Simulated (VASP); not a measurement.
Consider the following.

```
CELL_PARAMETERS angstrom
      4.18666     2.08900     2.08900
      2.08900     4.18666     2.08900
      2.08900     2.08900     4.18666
ATOMIC_POSITIONS crystal
  Ni 0.00000 0.00000 0.00000
  Ni 0.50000 0.50000 0.50000
  O  0.25000 0.25000 0.25000
  O  0.75000 0.75000 0.75000
```
Starting moments (μB, in the order of the record's atoms Ni Ni O O): 1.4 -1.4 0.0 0.0.

Level of theory: PBE GGA, VASP's PBE PAW potentials (set 64) (plane waves; VASP). Numerical set-up: 600 eV cut-off, 8×8×8 Γ-centred mesh, Gaussian smearing of 0.050 eV, potentials Ni O.

Energy and stress use the plane-wave basis of the starting cell.

**Question.** The ions, cell shape and volume at an external pressure of 5.0 GPa are relaxed. Which structure does the run end with?

**Answer.** 
```
CELL_PARAMETERS angstrom
      4.15081     2.07028     2.07028
      2.07028     4.15081     2.07028
      2.07028     2.07028     4.15081
ATOMIC_POSITIONS crystal
  Ni 0.00000 0.00000 0.00000
  Ni 0.50000 0.50000 0.50000
  O  0.25000 0.25000 0.25000
  O  0.75000 0.75000 0.75000
```
Space group R-3m (166): the cell is slightly distorted from cubic rock salt along the rhombohedral axis. The cell ends with 0.00 μB, on the sites 1.33 -1.33 0.00 0.00 μB.

**Question.** How do energy and volume change from the first to the last step?

**Answer.** The energy (σ→0) changes by +3.3 meV/atom and the volume by -2.5 %, in 3 ionic steps.

```csv
step,E(σ→0) (eV),max force (eV/Å),pressure (GPa),volume (Å³)
1,-23.4908,0.000,-0.19,36.81
2,-23.4490,0.000,9.13,35.24
3,-23.4774,0.000,5.00,35.89
```

The compound is NiO in the rock salt, AFM-II order structure. This run relaxes it under an external pressure of 5 GPa. Symmetry was kept, so distortions that lower it aren't found.
